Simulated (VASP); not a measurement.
Given:

```xyz
3
Lattice="1.5633 -2.7077 0.0000 1.5633 2.7077 0.0000 0.0000 0.0000 3.4239" Properties=species:S:1:pos:R:3 pbc="T T T"
Al     0.0000     0.0000     0.0000
B      1.5633     0.9026     1.7120
B      1.5633    -0.9026     1.7120
```

Method: PBE GGA, VASP's PBE PAW potentials (set 64) (plane waves; VASP 6.6.1). Settings: 600 eV cut-off, 12×12×8 Γ-centred mesh, first-order Methfessel-Paxton smearing of 0.10 eV, potentials Al B.

Task: Give the stress tensor in GPa (positive for a compressed cell).

Result: 
```
-21.25    0.00    0.00
  0.00  -21.25    0.00
  0.00    0.00  -11.16
```
The pressure is its mean diagonal, -17.89 GPa.

The compound is AlB2 in the AlB2 type structure. This cell was strained or had an atom moved on purpose. The electron count is odd and the run is not spin-polarised, which forces a metal.
